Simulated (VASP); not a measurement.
Calculation: PBE GGA, VASP's PBE PAW potentials (set 64) (plane waves; VASP).

Input for VASP

File POSCAR:
```
CoGa
1
    2.9003230000     0.0000000000     0.0000000000
    0.0000000000     2.8067550000     0.0000000000
    0.0000000000     0.0000000000     2.9057460000
Ga Co
1 1
Direct
  0.5000000000   0.5000000000   0.5000000000
  0.0155090000   0.0000000000   0.0000000000
```

**INCAR**
```
# general
SYSTEM  = CoGa
PREC    = Accurate
ENCUT   = 400
LREAL   = .FALSE.
LASPH   = .TRUE.

# electronic loop
EDIFF   = 1E-6
NELM    = 100
ALGO    = Normal
LMAXMIX = 4

# smearing
ISMEAR  = 1
SIGMA   = 0.1

# functional
GGA     = PE

# ions
ISIF    = 2

# output
LWAVE   = .FALSE.
LCHARG  = .FALSE.
```

**KPOINTS**
```
Automatic
0
gamma
  11 12 11
```

POTCAR, in this order: Ga_d Co (PBE.64 set). Program: vasp_std.

What VASP printed:

### OUTCAR
```
 ion  position               nearest neighbor table
   1  0.500  0.500  0.500-   2 2.46   2 2.46   2 2.46   2 2.46   2 2.51   2 2.51   2 2.51   2 2.51
  LATTYP: Found a simple orthorhombic cell.
 ALAT       =     2.8067550000
 B/A-ratio  =     1.0333367180
 C/A-ratio  =     1.0352688425
 Subroutine PRICEL returns:
 Original cell was already a primitive cell.
 Subroutine GETGRP returns: Found  4 space group operations
The static configuration has the point symmetry C_2v.
The dynamic configuration has the point symmetry C_2v.
 Subroutine INISYM returns: Found  4 space group operations
 Subroutine IBZKPT returns following result:
 Found    252 irreducible k-points:

 Following reciprocal coordinates:
            Coordinates               Weight
  0.000000  0.000000  0.000000      1.000000
  0.090909  0.000000  0.000000      2.000000
  0.181818  0.000000  0.000000      2.000000
  0.272727  0.000000  0.000000      2.000000
  0.363636  0.000000  0.000000      2.000000
  0.454545  0.000000  0.000000      2.000000
  0.000000  0.083333  0.000000      2.000000
  0.090909  0.083333  0.000000      4.000000
  0.181818  0.083333  0.000000      4.000000
  0.272727  0.083333  0.000000      4.000000
  0.363636  0.083333  0.000000      4.000000
  0.454545  0.083333  0.000000      4.000000
  0.000000  0.166667  0.000000      2.000000
  0.090909  0.166667  0.000000      4.000000
  0.181818  0.166667  0.000000      4.000000
  0.272727  0.166667  0.000000      4.000000
  0.363636  0.166667  0.000000      4.000000
  0.454545  0.166667  0.000000      4.000000
  0.000000  0.250000  0.000000      2.000000
  0.090909  0.250000  0.000000      4.000000
  0.181818  0.250000  0.000000      4.000000
  0.272727  0.250000  0.000000      4.000000
  0.363636  0.250000  0.000000      4.000000
...
```

**OSZICAR**
```
       N       E                     dE             d eps       ncg     rms          rms(c)
DAV:   1     0.884560969004E+02    0.88456E+02   -0.92743E+03  8119   0.223E+03
DAV:   2    -0.708221074061E+01   -0.95538E+02   -0.93500E+02  7798   0.327E+02
DAV:   3    -0.113723998228E+02   -0.42902E+01   -0.42777E+01  9044   0.747E+01
DAV:   4    -0.114354461763E+02   -0.63046E-01   -0.63036E-01 10010   0.843E+00
DAV:   5    -0.114370605150E+02   -0.16143E-02   -0.16143E-02  9483   0.116E+00    0.958E+00
DAV:   6    -0.124221488643E+02   -0.98509E+00   -0.21990E+01  8427   0.627E+01    0.112E+01
DAV:   7    -0.104860164257E+02    0.19361E+01   -0.90681E+00  7756   0.463E+01    0.179E+00
DAV:   8    -0.104692098366E+02    0.16807E-01   -0.24139E-01  9020   0.540E+00    0.643E-01
DAV:   9    -0.104631848671E+02    0.60250E-02   -0.19686E-02 10283   0.223E+00    0.130E-01
DAV:  10    -0.104629343992E+02    0.25047E-03   -0.63119E-04  9928   0.354E-01    0.662E-02
DAV:  11    -0.104629232293E+02    0.11170E-04   -0.78035E-05 10699   0.155E-01    0.131E-02
DAV:  12    -0.104629222914E+02    0.93792E-06   -0.50195E-06  8494   0.387E-02
   1 F= -.10462922E+02 E0= -.10462557E+02  d E =-.109673E-02
```

**OUTCAR**
```
------------------------ aborting loop because EDIFF is reached ----------------------------------------
  FORCE on cell =-STRESS in cart. coord.  units (eV):
  Direction    XX          YY          ZZ          XY          YZ          ZX
  --------------------------------------------------------------------------------------
  Total        0.0811251      0.6191566      0.1316564      0.0000000      0.0000000      0.0000000
  in kB        5.4948669     41.9375034      8.9175159      0.0000000      0.0000000      0.0000000
  external PRESSURE =      18.7832954 kB  Pullay stress =       0.0000000 kB
  volume of cell :       23.65
      direct lattice vectors                 reciprocal lattice vectors
     2.900323000  0.000000000  0.000000000     0.344789184  0.000000000  0.000000000
     0.000000000  2.806755000  0.000000000     0.000000000  0.356283324  0.000000000
     0.000000000  0.000000000  2.905746000     0.000000000  0.000000000  0.344145703
 POSITION                                       TOTAL-FORCE (eV/Angst)
 -----------------------------------------------------------------------------------
      1.45016      1.40338      1.45287         0.293527      0.000000      0.000000
      0.04498      0.00000      0.00000        -0.293527      0.000000      0.000000
 -----------------------------------------------------------------------------------
    total drift:                                0.000314      0.000000     -0.000005
  FREE ENERGIE OF THE ION-ELECTRON SYSTEM (eV)
  ---------------------------------------------------
  free  energy   TOTEN  =       -10.4629222914 eV

  energy  without entropy=      -10.4618255660  energy(sigma->0) =      -10.46255672
```
(Selected blocks of OUTCAR.)

**OUTCAR**
```
 val. band max:        9.9052557925   @ k =   0.3636   0.5000   0.0000

 cond. band min:       9.9204193817   @ k =   0.0000   0.0000   0.4545


 Fermi energy:         9.9053554710

 k-point     1 :       0.0000    0.0000    0.0000
  band No.  band energies     occupation
      1      -5.3243      2.00000
      2      -5.2828      2.00000
      3      -4.9573      2.00000
      4      -4.9417      2.00000
      5      -4.9406      2.00000
      6      -2.2513      2.00000
      7       7.3194      2.00000
      8       7.3263      2.00000
      9       9.0972      2.00000
     10       9.1950      2.00000
     11       9.1976      2.00000
     12      14.6984      0.00000
     13      14.7770      0.00000
     14      15.9528      0.00000
     15      20.7352      0.00000

 k-point     2 :       0.0909    0.0000    0.0000
  band No.  band energies     occupation
      1      -5.3171      2.00000
      2      -5.2653      2.00000
      3      -4.9647      2.00000
      4      -4.9477      2.00000
      5      -4.9401      2.00000
      6      -2.0971      2.00000
      7       7.2795      2.00000
      8       7.3422      2.00000
      9       8.9869      2.00000
     10       9.1097      2.00000
     11       9.1952      2.00000
     12      13.6988      0.00000
     13      14.9797      0.00000
     14      16.2115      0.00000
     15      20.8810      0.00000

 k-point     3 :       0.1818    0.0000    0.0000
  band No.  band energies     occupation
      1      -5.3026      2.00000
      2      -5.2150      2.00000
      3      -4.9842      2.00000
      4      -4.9663      2.00000
      5      -4.9356      2.00000
      6      -1.6346      2.00000
      7       7.0463      2.00000
      8       7.3860      2.00000
      9       8.7225      2.00000
     10       8.8925      2.00000
     11       9.1959      2.00000
     12      11.8687     -0.00000
     13      15.7572      0.00000
     14      16.9410      0.00000
     15      20.9754      0.00000
...
```

The compound is CoGa in the CsCl type structure. The cell was not relaxed at this level, atoms are displaced from their ideal sites. The run is not spin-polarised, so no magnetic state was tried.
